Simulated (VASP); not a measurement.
# SbPd3 (Pm-3m) in VASP: further runs

The runs below take SbPd3 through single point, relaxation of cell and atoms, with PBEsol.

Everything below comes from runs of VASP 6.6.1. Logs are shortened: lines on timing, memory, paths and dates and some standing lists are left out, and cuts for length are marked.

## 1. The cell of the first run

Symmetry: Pm-3m, No. 221, cubic system. The conventional cell has a = 4.940 Å, b = 4.940 Å, c = 4.940 Å, α = 90.00°, β = 90.00°, γ = 90.00°. Sb (site symmetry m-3m) has 6 Pd at 2.47 Å within 3.3 Å. Pd (site symmetry 4/mmm) has 2 Sb at 2.47 Å within 3.3 Å.

## 2. Single point, PBEsol

INCAR

```
SYSTEM = SbPd3
PREC = Accurate
ENCUT = 500
EDIFF = 1E-6
ISMEAR = 0
SIGMA = 0.05
LREAL = .FALSE.
LASPH = .TRUE.
NELM = 120
ALGO = Normal
ISIF = 2
LWAVE = .FALSE.
LCHARG = .FALSE.
GGA = PS
NBANDS = 26
GGA_COMPAT = .FALSE.
```

KPOINTS

```
Automatic mesh
0
G
  5 5 5
  0 0 0
```

POSCAR

```
SbPd3
1.0
    4.9399328847      0.0000000000      0.0000000000
    0.0000000000      4.9399328847      0.0000000000
    0.0000000000      0.0000000000      4.9399328847
Sb Pd
1 3
Direct
    0.0000000000      0.0000000000      0.0000000000
    0.5000000000      0.0000000000      0.0000000000
    0.0000000000      0.0000000000      0.5000000000
    0.0000000000      0.5000000000      0.0000000000
```

Potentials or basis: VASP PAW PBE potentials, release 64 (Sb, Pd).

Command:

```sh
> cat potpaw_PBE.64/Sb/POTCAR potpaw_PBE.64/Pd/POTCAR > POTCAR
> mpirun -np 1 vasp_std > vasp.out
```

OUTCAR:

```text
SYSTEM = SbPd3
   PREC = Accurate
   ENCUT = 500
   EDIFF = 1E-6
   ISMEAR = 0
   LREAL = .FALSE.
   LASPH = .TRUE.
   NELM = 120
   ISIF = 2
   GGA = PS

 ion  position               nearest neighbor table
   1  0.000  0.000  0.000-   2 2.47   3 2.47   4 2.47   3 2.47   4 2.47   2 2.47
   2  0.500  0.000  0.000-   1 2.47   1 2.47
   3  0.000  0.000  0.500-   1 2.47   1 2.47
   4  0.000  0.500  0.000-   1 2.47   1 2.47

  LATTYP: Found a simple cubic cell.
 ALAT       =     4.9399328847

  Lattice vectors:

 A1 = (   4.9399328847,   0.0000000000,   0.0000000000)
 A2 = (   0.0000000000,   4.9399328847,   0.0000000000)
 A3 = (   0.0000000000,   0.0000000000,   4.9399328847)

Analysis of symmetry for initial positions (statically):
=====================================================================
 Subroutine PRICEL returns:
 Original cell was already a primitive cell.

 Routine SETGRP: Setting up the symmetry group for a
 simple cubic supercell.

 Subroutine GETGRP returns: Found 48 space group operations
 (whereof 48 operations were pure point group operations)
 out of a pool of 48 trial point group operations.

The static configuration has the point symmetry O_h .

Analysis of symmetry for dynamics (positions and initial velocities):
=====================================================================
 Subroutine PRICEL returns:
 Original cell was already a primitive cell.

 Routine SETGRP: Setting up the symmetry group for a
 simple cubic supercell.

 Subroutine GETGRP returns: Found 48 space group operations
 (whereof 48 operations were pure point group operations)
 out of a pool of 48 trial point group operations.

The dynamic configuration has the point symmetry O_h .

 Subroutine INISYM returns: Found 48 space group operations
 (whereof 48 operations are pure point group operations),
 and found     1 'primitive' translations

----------------------------------------------------------------------------------------

                                     Primitive cell

  volume of cell :     120.5489

  direct lattice vectors                    reciprocal lattice vectors
     4.939932885  0.000000000  0.000000000     0.202431900  0.000000000  0.000000000
     0.000000000  4.939932885  0.000000000     0.000000000  0.202431900  0.000000000
     0.000000000  0.000000000  4.939932885     0.000000000  0.000000000  0.202431900

  length of vectors
     4.939932885  4.939932885  4.939932885     0.202431900  0.202431900  0.202431900

  position of ions in fractional coordinates (direct lattice)
     0.000000000  0.000000000  0.000000000
     0.500000000  0.000000000  0.000000000
     0.000000000  0.000000000  0.500000000
     0.000000000  0.500000000  0.000000000

  ion indices of the primitive-cell ions
   primitive index   ion index
                 1           1
                 2           2
                 3           3
                 4           4

----------------------------------------------------------------------------------------

 KPOINTS: Automatic mesh

Automatic generation of k-mesh.
 Grid dimensions read from file:
 generate k-points for:    5    5    5

 Generating k-lattice:

  Cartesian coordinates                     Fractional coordinates (reciprocal lattice)
     0.040486380  0.000000000  0.000000000     0.200000000  0.000000000  0.000000000
     0.000000000  0.040486380  0.000000000     0.000000000  0.200000000  0.000000000
     0.000000000  0.000000000  0.040486380     0.000000000  0.000000000  0.200000000

  Length of vectors
     0.040486380  0.040486380  0.040486380

  Shift w.r.t. Gamma in fractional coordinates (k-lattice)
     0.000000000  0.000000000  0.000000000

 Subroutine IBZKPT returns following result:
 ===========================================

 Found     10 irreducible k-points:

 Following reciprocal coordinates:
            Coordinates               Weight
  0.000000  0.000000  0.000000      1.000000
  0.200000  0.000000  0.000000      6.000000
  0.400000  0.000000  0.000000      6.000000
  0.200000  0.200000  0.000000     12.000000
  0.400000  0.200000  0.000000     24.000000
  0.400000  0.400000  0.000000     12.000000
  0.200000  0.200000  0.200000      8.000000
  0.400000  0.200000  0.200000     24.000000
  0.400000  0.400000  0.200000     24.000000
  0.400000  0.400000  0.400000      8.000000
   k-points           NKPTS =     10   k-points in BZ     NKDIM =     10   number of bands    NBANDS=     26
   number of dos      NEDOS =    301   number of ions     NIONS =      4
   total plane-waves  NPLWV =  46656
   dimension x,y,z NGX =    36 NGY =   36 NGZ =   36
   dimension x,y,z NGXF=    72 NGYF=   72 NGZF=   72
   ions per type =               1   3
   NGX,Y,Z   is equivalent  to a cutoff of  12.12, 12.12, 12.12 a.u.
   NGXF,Y,Z  is equivalent  to a cutoff of  24.23, 24.23, 24.23 a.u.
 SYSTEM =  SbPd3
   PREC   = accura    normal or accurate (medium, high low for compatibility)
   ISTART =      0    job   : 0-new  1-cont  2-samecut
   ICHARG =      2    charge: 1-file 2-atom 10-const
   ISPIN  =      1    spin polarized calculation?
   LNONCOLLINEAR =      F non collinear calculations
   LSORBIT =      F    spin-orbit coupling
   LASPH  =      T    aspherical Exc in radial PAW
   ENCUT  =  500.0 eV  36.75 Ry    6.06 a.u.   9.01  9.01  9.01*2*pi/ulx,y,z
   NELM   =    120;   NELMIN=  2; NELMDL= -5     # of ELM steps
   EDIFF  = 0.1E-05   stopping-criterion for ELM
   LREAL  =      F    real-space projection
   EDIFFG = 0.1E-04   stopping-criterion for IOM
   NSW    =      0    number of steps for IOM
   IBRION =     -1    ionic relax: 0-MD 1-quasi-New 2-CG
   NFREE  =      0    steps in history (QN), initial steepest desc. (CG)
   ISIF   =      2    stress and relaxation
   ISYM   =      2    0-nonsym 1-usesym 2-fastsym
   POTIM  = 0.5000    time-step for ionic-motion
   TEBEG  =    0.0;   TEEND  =   0.0 temperature during run
   PSTRESS=    0.0 pullay stress
   NELECT =      35.0000    total number of electrons
   NUPDOWN=      -1.0000    fix difference up-down
   EMIN   =  10.00;   EMAX   =-10.00  energy-range for DOS
   EFERMI =   0.00;   METHOD = LEGACY
   ISMEAR =     0;   SIGMA  =   0.05  broadening in eV -4-tet -1-fermi 0-gaus
   EFERMI_NEDOS =   21; number of points for ismear=-14 and -15
   IALGO  =     38    algorithm
   IMIX   =      4    mixing-type and parameters
     AMIX     =   0.40;   BMIX     =  1.00
     AMIX_MAG =   1.60;   BMIX_MAG =  1.00
  volume/ion in A,a.u.               =      30.14       203.38
  Fermi-wavevector in a.u.,A,eV,Ry     =   1.084035  2.048528 15.988627  1.175131
  Thomas-Fermi vector in A             =   2.220115
   LORBIT       =      0    0 simple, 1 ext, 2 COOP (PROOUT), +10 PAW based schemes
   GGA     = PS    functional components
   LHFCALC =     F    Hartree Fock is set to
   AEXX    =    0.0000 exact exchange contribution
   IVDW    =     0    specifies the selected vdW correction
   LEPSILON=     F    determine dielectric tensor
   LRPA    =     F    only Hartree local field effects (RPA)
 non-spin polarized calculation
 Gauss-broadening in eV      SIGMA  =   0.05
  energy-cutoff  :      500.00
  volume of cell :      120.55
 maximum number of plane-waves:      3071
   NGX = 19   NGY = 19   NGZ = 19

 number of electron      35.0000030 magnetization

 Free energy of the ion-electron system (eV)
  ---------------------------------------------------
  ext. energy  EPLUGINS =         0.00000000
  ---------------------------------------------------
  free energy    TOTEN  =       -18.79494240 eV

  energy without entropy =      -18.78286708  energy(sigma->0) =      -18.78890474

 E-fermi :   2.8694     XC(G=0):  -8.8977

 val. band max:        2.8126027112   @ k =   0.4000   0.4000   0.0000
 cond. band min:       2.8703207499   @ k =   0.4000   0.2000   0.0000
 fundamental gap:      0.0577180387
 Fermi energy:         2.8694214215

 k-point     1 :       0.0000    0.0000    0.0000
  band No.  band energies     occupation
      1      -8.0811      2.00000
      2      -0.0618      2.00000
      3      -0.0618      2.00000
      4      -0.0618      2.00000
      5       0.4424      2.00000
      6       0.6502      2.00000
[... 18 lines left out ...]
     25      10.0376      0.00000
     26      11.3732      0.00000

 k-point     2 :       0.2000    0.0000    0.0000
  band No.  band energies     occupation
      1      -7.9301      2.00000
      2      -0.6921      2.00000
      3      -0.1556      2.00000
      4      -0.1556      2.00000
      5      -0.0460      2.00000
      6       0.5780      2.00000
[... 18 lines left out ...]
     25       9.8125      0.00000
     26      10.5717      0.00000

 k-point     3 :       0.4000    0.0000    0.0000
  band No.  band energies     occupation
      1      -7.6446      2.00000
      2      -1.9559      2.00000
      3      -0.3265      2.00000
      4      -0.3265      2.00000
      5      -0.0195      2.00000
      6       0.5660      2.00000
[... 18 lines left out ...]
     25       9.6496      0.00000
     26      11.1035      0.00000

 k-point     4 :       0.2000    0.2000    0.0000
  band No.  band energies     occupation
      1      -7.7743      2.00000
      2      -0.9960      2.00000
      3      -0.7658      2.00000
      4      -0.3708      2.00000
      5       0.0998      2.00000
      6       0.3497      2.00000
[... 18 lines left out ...]
     25      10.1093      0.00000
     26      10.3971      0.00000
[... 90 lines left out ...]
      1      -7.3038      2.00000
      2      -2.1455      2.00000
      3      -1.3592      2.00000
      4      -1.0598      2.00000
      5       0.3480      2.00000
      6       0.5340      2.00000
[... 18 lines left out ...]
     25      10.5306      0.00000
     26      11.9893      0.00000

 k-point     9 :       0.4000    0.4000    0.2000
  band No.  band energies     occupation
      1      -6.9632      2.00000
      2      -2.3049      2.00000
      3      -2.2341      2.00000
      4      -1.3594      2.00000
      5       0.5267      2.00000
      6       0.5798      2.00000
[... 18 lines left out ...]
     25      10.8380      0.00000
     26      11.2372      0.00000

 k-point    10 :       0.4000    0.4000    0.4000
  band No.  band energies     occupation
      1      -6.5809      2.00000
      2      -2.4280      2.00000
      3      -2.4280      2.00000
      4      -2.2736      2.00000
      5       0.5955      2.00000
      6       0.5955      2.00000
[... 18 lines left out ...]
     25      11.0920      0.00000
     26      11.5178      0.00000

------------------------ aborting loop because EDIFF is reached ----------------------------------------

  FORCE on cell =-STRESS in cart. coord.  units (eV):
  Direction    XX          YY          ZZ          XY          YZ          ZX
  --------------------------------------------------------------------------------------
  -------------------------------------------------------------------------------------
  Total       -0.0052684     -0.0052684     -0.0052684      0.0000000     -0.0000000     -0.0000000
  in kB       -0.0700202     -0.0700202     -0.0700202      0.0000000     -0.0000000     -0.0000000
  external PRESSURE =      -0.0700202 kB  Pullay stress =       0.0000000 kB

 VOLUME and BASIS-vectors are now :
 -----------------------------------------------------------------------------
  energy-cutoff  :      500.00
  volume of cell :      120.55
      direct lattice vectors                 reciprocal lattice vectors
     4.939932885  0.000000000  0.000000000     0.202431900  0.000000000  0.000000000
     0.000000000  4.939932885  0.000000000     0.000000000  0.202431900  0.000000000
     0.000000000  0.000000000  4.939932885     0.000000000  0.000000000  0.202431900

 POSITION                                       TOTAL-FORCE (eV/Angst)
 -----------------------------------------------------------------------------------
      0.00000      0.00000      0.00000         0.000000      0.000000      0.000000
      2.46997      0.00000      0.00000         0.000000      0.000000      0.000000
      0.00000      0.00000      2.46997         0.000000      0.000000      0.000000
      0.00000      2.46997      0.00000         0.000000      0.000000      0.000000
 -----------------------------------------------------------------------------------
    total drift:                                0.000000      0.000000     -0.000000

  FREE ENERGIE OF THE ION-ELECTRON SYSTEM (eV)
  ---------------------------------------------------
  free  energy   TOTEN  =       -18.7949423957 eV

  energy  without entropy=      -18.7828670818  energy(sigma->0) =      -18.78890474
```

It used 24 s of CPU time on 1 thread of Intel(R) Xeon(R) Processor (Emerald Rapids) (shared host).

Results:

| Property | Result |
| --- | --- |
| Free energy | -18.7949 eV |
| Pressure | 0.0 GPa |
| Band gap on the k mesh | zero (an odd number of electrons rules out a gap without spin polarisation) |

Caveat: the PAW data sets were made with another functional, which shifts forces and pressure a little; spin-orbit coupling is left out, which moves the levels of the heavy elements.

(Continued in part 2 of 2.)

The gap in the log of VASP goes by the Fermi energy; the results here count the filled bands.